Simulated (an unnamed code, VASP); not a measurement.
**MoS2 in two plane-wave programs**

Wanted: the spread between two codes on one cell, functional and k mesh. The cell is generated by rule, not measured, and may not be a known phase. Of the first pair: The structure shown is the start of the unnamed-code relaxation below; VASP solves that cell, so the two are compared at the walk's first step.

Program: the unnamed code. Level of theory: plane waves, with VASP 6.6.1 beside it; PBE with D3(BJ). Results are calculated unless marked as measured.

### Step 1. The starting structure

The structure is trigonal, space group R3m (No. 160). Conventional cell: a = 3.300 Å, b = 3.300 Å, c = 18.400 Å, α = 90.00°, β = 90.00°, γ = 120.00°. S has 3 Mo at 2.46 Å nearest. Nearest to Mo lie 6 S at 2.46 Å. Farther neighbours and most contacts between anions are not listed.

### Step 2. The unnamed code: relaxation, PBE with D3(BJ)

The unnamed code runs on its default PAW (the set named soft_2) files.

The two programs are compared at the cell with which this relaxation starts, whose forces are those of its first step.

File input.yaml:

```yaml
crystal:
  lattice:
    - [3.3, 0.0, 0.0]
    - [-1.65, 2.8578838325, 0.0]
    - [0.0, 0.0, 18.4]
  atoms:
    - { symbol: S, position: [0.3333333333, 0.6666666667, 0.0] }
    - { symbol: Mo, position: [0.0, 0.0, 0.0847826087] }
    - { symbol: S, position: [0.3333333333, 0.6666666667, 0.1695652174] }
    - { symbol: S, position: [0.0, 0.0, 0.3333333333] }
    - { symbol: Mo, position: [0.6666666667, 0.3333333333, 0.418115942] }
    - { symbol: S, position: [0.0, 0.0, 0.5028985507] }
    - { symbol: S, position: [0.6666666667, 0.3333333333, 0.6666666667] }
    - { symbol: Mo, position: [0.3333333333, 0.6666666667, 0.7514492754] }
    - { symbol: S, position: [0.6666666667, 0.3333333333, 0.8362318841] }
kpoints:
  mp_grid: { grid: [8, 8, 2] }
scf:
  occupations: { method: fixed }
  max_iter: 120
hamiltonian:
  xc: pbe
  dispersion: d3bj
output: {}
relax:
  f_tol: 0.01
  max_steps: 40
  cell: { fix: [a, b, angles] }
```

Started as:

```console
> dft run input.yaml --threads 4 --pin off --max-ram 10240MiB --backend cpu --events-out ev --progress --plain --runs-dir out
```

Numbers of over 12 decimals in the logs are rounded to 6 here.

Log:

```text
Engine: dft, x86_64-unknown-linux-gnu
Pseudopotentials: kind: paw
Pseudopotential: S, paw, valence charge 6, recommended cutoff 420 eV (normal), S.paw
Pseudopotential: Mo, paw, valence charge 14, recommended cutoff 420 eV (normal), Mo.paw
Functional definition: PBE
  parameter kappa = 0.804
  parameter beta = 0.066725
  exchange = pbe_x(kappa = kappa, mu = beta*pi^2/3)
  correlation = pbe_c(beta = beta)
Crystal: 9 atoms, lattice volume = 173.531 Å³
Basis set: ecut = 420 eV, 3445 PW (Γ), exchange–correlation on 48×48×250 points (8 copies of the dense FFT grid, shifted against one another)
Bands: 48, of which v1, the nominal top of the filled ones, is band 39 counted from 1 (38 counted from 0)
Symmetry: 18 space group operations
Space group: R3m (ITA 160), of the structure as read, at distance tolerance 5.6e-5 Å
k-points: 20 of 128 (time reversal used)
Non-local potential: S, projectors of the file, l = 0: 2, l = 1: 2, l = 2: 2
Non-local potential: Mo, projectors of the file, l = 0: 3, l = 1: 2, l = 2: 2, l = 3: 1
PAW form: soft (Blöchl's): semilocal exchange-correlation on the pseudo side does not see the compensation charge
PAW one-centre angular grid: S, 110 points (default); XC on 64 Gauss nodes
PAW one-centre angular grid: Mo, 590 points (default); XC on 64 Gauss nodes
Initial density: superposition of atomic densities (neutral atoms: chi_scale 0, normalization atom), corrected by the library's trained network
Initial wavefunctions: pseudopotential atomic-orbital guess
Functional: x = pbe(κ = 0.804, μ = 0.219515), c = pbe(β = 0.066725)
SCF iter   1: F=—  HF=-20291.468220 eV  |F-HF|=—  |Δ(HF+E_count)|=         —  Δρ=4.92e-3  dr2=1.31e-2  ethr=1.77e-3  ⟨swp⟩=5.0  Hψ=3146  notcnv=0  defer=105
preconditioner: auto → Resta (q_TF=auto, 2.388 Å⁻¹)  ε∞=9.0  [insulator: Δε(μ)=0.686 eV  Ē_g=7.315 eV  n_scr=42 (ndim 8)  ℏωp=20.7 eV  f_vac=0.018  ε∞_Penn≈9.0]
SCF iter   2: F=—  HF=-20291.481662 eV  |F-HF|=—  |Δ(HF+E_count)|=   1.34e-2  Δρ=2.83e-3  dr2=4.01e-3  ethr=1.69e-5  ⟨swp⟩=2.0  Hψ=1709  notcnv=0  defer=131
SCF iter   3: F=—  HF=-20291.487966 eV  |F-HF|=—  |Δ(HF+E_count)|=   6.30e-3  Δρ=4.33e-4  dr2=8.47e-4  ethr=5.14e-6  ⟨swp⟩=2.0  Hψ=1414  notcnv=0  defer=132
SCF iter   4: F=—  HF=-20291.487897 eV  |F-HF|=—  |Δ(HF+E_count)|=   6.92e-5  Δρ=1.29e-4  dr2=2.72e-5  ethr=1.09e-6  ⟨swp⟩=2.0  Hψ=1266  notcnv=0  defer=67
SCF iter   5: F=—  HF=-20291.487560 eV  |F-HF|=—  |Δ(HF+E_count)|=   3.37e-4  Δρ=5.27e-5  dr2=8.76e-6  ethr=3.49e-8  ⟨swp⟩=2.0  Hψ=1377  notcnv=0  defer=53
SCF iter   6: F=—  HF=-20291.487563 eV  |F-HF|=—  |Δ(HF+E_count)|=   2.62e-6  Δρ=1.45e-5  dr2=8.62e-7  ethr=1.12e-8  ⟨swp⟩=2.0  Hψ=1220  notcnv=0  defer=53
SCF iter   7: F=-20291.487563 eV  HF=-20291.487563 eV  |F-HF|=2.27e-8  |Δ(HF+E_count)|=   3.45e-7  Δρ=2.63e-6  dr2=2.70e-8  ethr=1.28e-10  ⟨swp⟩=3.1  Hψ=3723  notcnv=0
SCF 1 converged in 7 iterations: F = -20291.487563 eV  dr2 = 2.70e-8
  greatest PAW one-centre occupation: 0.998 electrons in one spin orbital (limit 2), on the Mo atom at site 7 (counted from 0), in its partial waves of l = 0
relax step   1: F+E_penalty+E_count = -20291.48756298 eV  Δ(F+E_penalty+E_count) = +0.000e0 eV  max|allowed force component| = 6.700e-1 eV/Å  Δτ_max = 0.0000 Å  P = -10.877 GPa  Ω = 173.531 Å³  fix = [a, b, alpha, beta, gamma]  reactions: a -12.796, b -12.796 GPa  (7 SCF iters, dr2 threshold 1.00e-7 eV, accepted)
[...]
relax step   4: F+E_penalty+E_count = -20291.60987097 eV  Δ(F+E_penalty+E_count) = -6.223e-4 eV  max|allowed force component| = 1.581e-2 eV/Å  Δτ_max = 0.0173 Å  P = -7.653 GPa  Ω = 166.375 Å³  energy of the carried Pulay correction = +6.941e-4 eV  fix = [a, b, alpha, beta, gamma]  reactions: a -11.302, b -11.302 GPa  (6 SCF iters, dr2 threshold 8.83e-8 eV, accepted)
[...]
relax step   5: F+E_penalty+E_count = -20291.61053067 eV  Δ(F+E_penalty+E_count) = -6.597e-4 eV  max|allowed force component| = 1.166e-2 eV/Å  Δτ_max = 0.0050 Å  P = -7.458 GPa  Ω = 165.624 Å³  energy of the carried Pulay correction = +7.688e-4 eV  fix = [a, b, alpha, beta, gamma]  reactions: a -11.228, b -11.228 GPa  (5 SCF iters, dr2 threshold 3.13e-7 eV, accepted)
[...]
relax step   6: F+E_penalty+E_count = -20291.61055249 eV  Δ(F+E_penalty+E_count) = -2.181e-5 eV  max|allowed force component| = 5.946e-5 eV/Å  Δτ_max = 0.0008 Å  P = -7.504 GPa  Ω = 165.604 Å³  energy of the carried Pulay correction = +7.707e-4 eV  fix = [a, b, alpha, beta, gamma]  reactions: a -11.255, b -11.255 GPa  (5 SCF iters, dr2 threshold 1.59e-8 eV, accepted)
[...]
relax step   7: F+E_penalty+E_count = -20291.60975149 eV  Δ(F+E_penalty+E_count) = +8.010e-4 eV  max|allowed force component| = 1.004e-4 eV/Å  Δτ_max = 0.0000 Å  P = -7.503 GPa  Ω = 165.604 Å³  fix = [a, b, alpha, beta, gamma]  reactions: a -11.254, b -11.254 GPa  stress off target by 1.04e-3 GPa on what of the cell is left free  SCF on the basis re-selected at this cell (its energy is not comparable with the rows above)  (5 SCF iters)
basis re-selected at this cell: Δ(F+E_penalty+E_count) = +8.010e-4 eV, ΔP = +0.001 GPa vs the last step (what re-selecting the basis moved, of the pressure what is left beyond the Pulay correction that the steps carried, after the strain that the cell walked since its last selection, with what the two solves' SCF thresholds leave and, on support functions, any second-order correction that the steps lacked; it is no measure of the basis error at this ecutwfc). The dense FFT grid was sized anew with the basis: this SCF ran on 24×24×120 points, the steps before it on 24×24×125, so part of this shift can come from that change (see relax.cell in the input reference). [rest of the remark cut]
SCF converged after 5 iterations
Free energy (F): -20291.609751 eV
Harris-Foulkes:  -20291.609751 eV  (|F-HF|=6.18e-11)
Internal energy: -20291.609751 eV  (E = F + TS)
E sigma→0 (E₀):  -20291.609751 eV
Fermi energy:    10.867019 eV
--- Per-component energies (eV) ---
  E_band       = -498.818813
  E_kinetic    = 1957.556514
  E_local      = -5500.927737  (includes V_loc(G=0)·N_el)
  E_nonlocal   = 597.414799
  E_hartree    = 2058.124370
  E_xc         = -1131.528775
  E_vxc        = -1209.692783  (∫ρ·V_xc dr)
  E_paw        = -13204.085556  (= ΣΔE_a)
  E_vpaw       = -459.418333  (= ΣTr[D̂ρ^β])
  E_aug_tail   = 0.000134  (compensation charges beyond the density's cutoff)
  E_ewald      = -5064.463245
  E_disp       = -3.700255  (pairwise vdW)
  E_smearing   = -0.000000  (= −TS)
  E_closure    = -0.000000  (closes the sum)
  Σ components = -20291.609751   (vs F -20291.609751, Δ=0.00e0)
--- Forces (eV/Å), atoms counted from 1 ---
  atom   1  S     -0.00000000    -0.00000000    -0.00010018
  atom   2  Mo     0.00000000     0.00000000     0.00003835
  atom   3  S     -0.00000000     0.00000000     0.00006234
  atom   4  S     -0.00000000     0.00000000    -0.00010018
  atom   5  Mo     0.00000000     0.00000000     0.00003835
  atom   6  S     -0.00000000     0.00000000     0.00006234
  atom   7  S      0.00000000    -0.00000000    -0.00010018
  atom   8  Mo     0.00000000    -0.00000000     0.00003835
  atom   9  S     -0.00000000     0.00000000     0.00006234
  max |Σ_I F_I| component: 1.53e-6 eV/Å
--- Stress (GPa, compression-positive) ---
      -11.253659      -0.000000       0.000000
        0.000000     -11.253659      -0.000000
        0.000000      -0.000000      -0.001039
  P = ⅓ Tr σ = -7.5028 GPa (-75.028 kbar)
--- Relaxed structure (6 steps of the walk, 6 accepted, 1 SCFs on fresh bases) ---
  F+E_penalty+E_count = -20291.60975149 eV   max|allowed force component| = 1.004e-4 eV/Å   (the final SCF, on the basis selected at the relaxed cell)
  cell:  # Å, volume = 165.6038 Å³
    - [3.300000, 0, 0]
    - [-1.650000, 2.857884, 0]
    - [0, 0, 17.559487]
  atoms:
    - { symbol: S, position: [0.333333, 0.666667, -0.00160485] }
    - { symbol: Mo, position: [0, 0, 0.084756] }
    - { symbol: S, position: [0.333333, 0.666667, 0.171196] }
    - { symbol: S, position: [0, 0, 0.331728] }
    - { symbol: Mo, position: [0.666667, 0.333333, 0.418090] }
    - { symbol: S, position: [0, 0, 0.504530] }
    - { symbol: S, position: [0.666667, 0.333333, 0.665062] }
    - { symbol: Mo, position: [0.333333, 0.666667, 0.751423] }
    - { symbol: S, position: [0.666667, 0.333333, 0.837863] }
```

Wall time 12 s (4 threads of Intel Xeon Platinum 8488C (Sapphire Rapids), shared host); peak memory 0.62 GiB.

### Step 3. VASP: single point, PBE with D3(BJ), start cell, pair 1

The same cell, functional and mesh now go to VASP, with its own data sets.

Lines of VASP's logs that name or quote its potential files are left out.

File INCAR:

```
SYSTEM = MoS2
PREC = Accurate
ENCUT = 400
EDIFF = 1E-06
NELM = 120
ISMEAR = 0
SIGMA = 0.01
LREAL = .FALSE.
ALGO = Normal
GGA = PE
IVDW = 12
NBANDS = 48
LASPH = .TRUE.
LORBIT = 11
LWAVE = .FALSE.
LCHARG = .FALSE.
ISIF = 2
GGA_COMPAT = .FALSE.
EFERMI = MIDGAP
KPAR = 2
```

File POSCAR:

```
MoS2
1.0
    3.3000000000      0.0000000000      0.0000000000
   -1.6500000000      2.8578840000      0.0000000000
    0.0000000000      0.0000000000     18.4000000000
S Mo
6 3
Direct
    0.3333333333      0.6666666667      0.0000000000
    0.3333333333      0.6666666667      0.1695652174
    0.0000000000      0.0000000000      0.3333333152
    0.0000000000      0.0000000000      0.5028985326
    0.6666666667      0.3333333333      0.6666666848
    0.6666666667      0.3333333333      0.8362319022
    0.0000000000      0.0000000000      0.0847826087
    0.6666666667      0.3333333333      0.4181159239
    0.3333333333      0.6666666667      0.7514492935
```

File KPOINTS:

```
Automatic mesh
0
Gamma
8 8 2
0 0 0
```

The projector-augmented-wave data sets are S and Mo_sv (PBE family, release 64).

Started as:

```console
> mpirun -np 2 vasp_std
```

Log:

```text
[banner, memory and clock lines left out]
running    2 mpi-ranks, on    1 nodes
 distrk:  each k-point on    1 cores,    2 groups
 distr:  one band on    1 cores,    1 groups

 POSCAR found type information on POSCAR S Mo
 POSCAR found :  2 types and       9 ions
 LDA part: xc-table for (Slater+PW92), standard interpolation
 POSCAR, INCAR and KPOINTS ok, starting setup
 FFT: planning ... GRIDC
 FFT: planning ... GRID_SOFT
 FFT: planning ... GRID
 WAVECAR not read
 entering main loop
       N       E                     dE             d eps       ncg     rms          rms(c)
DAV:   1     0.593232658779E+03    0.59323E+03   -0.38307E+04  2168   0.124E+03
DAV:   2    -0.337853559562E+02   -0.62702E+03   -0.60635E+03  2336   0.352E+02
DAV:   3    -0.692259235118E+02   -0.35441E+02   -0.34889E+02  2384   0.744E+01
DAV:   4    -0.701477312820E+02   -0.92181E+00   -0.91538E+00  2440   0.118E+01
DAV:   5    -0.701737067603E+02   -0.25975E-01   -0.25951E-01  2440   0.187E+00    0.350E+01
DAV:   6    -0.667137834879E+02    0.34599E+01   -0.40570E+01  2096   0.268E+01    0.162E+01
DAV:   7    -0.656442748616E+02    0.10695E+01   -0.16804E+01  2152   0.180E+01    0.872E+00
DAV:   8    -0.650576506991E+02    0.58662E+00   -0.25143E+00  2320   0.719E+00    0.327E+00
DAV:   9    -0.650832450452E+02   -0.25594E-01   -0.28539E-01  2528   0.200E+00    0.156E+00
DAV:  10    -0.650629887853E+02    0.20256E-01   -0.11981E-01  2344   0.158E+00    0.519E-01
DAV:  11    -0.650630463469E+02   -0.57562E-04   -0.56176E-03  2400   0.346E-01    0.265E-01
DAV:  12    -0.650628343680E+02    0.21198E-03   -0.79894E-04  2416   0.120E-01    0.111E-01
DAV:  13    -0.650628241807E+02    0.10187E-04   -0.27247E-04  2552   0.712E-02    0.323E-02
DAV:  14    -0.650628302184E+02   -0.60378E-05   -0.10881E-05  2296   0.140E-02    0.223E-02
DAV:  15    -0.650628310988E+02   -0.88040E-06   -0.54064E-06  2096   0.113E-02
   1 F= -.68586070E+02 E0= -.68586070E+02  d E =0.000000E+00
```

[end of part 1 of 2]

[Lines on the potential files, build, host, timing and source positions are cut from VASP's logs without a mark.]

[Logs are printed without paths, hosts, clocks, repeated set-up lines and the standing remarks that a program may print on its own settings, such as how far it seeks lower states.]

[Hosts, paths, dates, database ids (printed as entryN), source tags and the programs' standing remarks are cut or masked in the printed files.]

[VASP runs that did not converge can be left out without a line of their own.]
